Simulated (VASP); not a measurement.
These are MS2 meta-GGA, VASP's PBE PAW potentials (set 64) (plane waves; VASP 6.6.1) values and carry that method's errors.

A VASP calculation is set up with these files.

POSCAR:
```
Mg2Si
1
    0.0000000000     3.1606069701     3.1606069701
    3.1606069701     0.0000000000     3.1606069701
    3.1606069701     3.1606069701    -0.0000000000
Mg Si
2 1
Direct
  0.2500000000   0.2500000000   0.2500000000
  0.7500000000   0.7500000000   0.7500000000
  0.0000000000   1.0000000000   1.0000000000
```

KPOINTS:
```
Automatic mesh
0
gamma
6 6 6
0 0 0
```

**INCAR**
```
! general
SYSTEM  = Mg2Si
PREC    = Accurate
ENCUT   = 520   ! plane-wave cut-off (eV)
LREAL   = F
LASPH   = T   ! aspherical one-centre terms

! electronic loop
EDIFF   = 1E-6
NELM    = 100
ALGO    = Normal
LMIXTAU = T

! smearing
ISMEAR  = 0   ! Gaussian
SIGMA   = 0.05

! functional
METAGGA = MS2

! ions
IBRION  = 2
NSW     = 60
ISIF    = 3   ! ions, shape and volume
EDIFFG  = -0.02   ! ionic stop

! output
LWAVE   = F
LCHARG  = F
```

POTCAR, in this order: Mg Si (PBE.64 set). Program: vasp_std.

Q: Estimate the energy per atom (σ→0), volume per atom, band gap (on the k-mesh).

A: 
| Item | Result |
|---|---|
| energy per atom (σ→0) | -6.769 eV/atom |
| band gap (on the k-mesh) | 0.46 eV |
| volume per atom | 20.95 Å³/atom |

**OSZICAR**
```
...
DAV:   1    -0.203070260081E+02   -0.18725E-03   -0.43188E-03   288   0.408E-01    0.600E-02
DAV:   2    -0.203070804507E+02   -0.54443E-04   -0.33429E-04   256   0.186E-01    0.343E-02
DAV:   3    -0.203070706587E+02    0.97920E-05   -0.12376E-04   272   0.712E-02    0.101E-02
DAV:   4    -0.203070740229E+02   -0.33642E-05   -0.98516E-06   272   0.348E-02    0.988E-03
DAV:   5    -0.203070617497E+02    0.12273E-04   -0.46800E-05   256   0.798E-02    0.256E-03
DAV:   6    -0.203070767707E+02   -0.15021E-04   -0.32148E-05   272   0.661E-02    0.724E-04
DAV:   7    -0.203070771536E+02   -0.38287E-06   -0.16163E-06   288   0.137E-02
   2 F= -.20307077E+02 E0= -.20307077E+02  d E =-.239363E-03
```

The compound is Mg2Si in the antifluorite structure. This run relaxes it. Symmetry was kept, so distortions that lower it aren't found. The start is the result of an earlier pass.
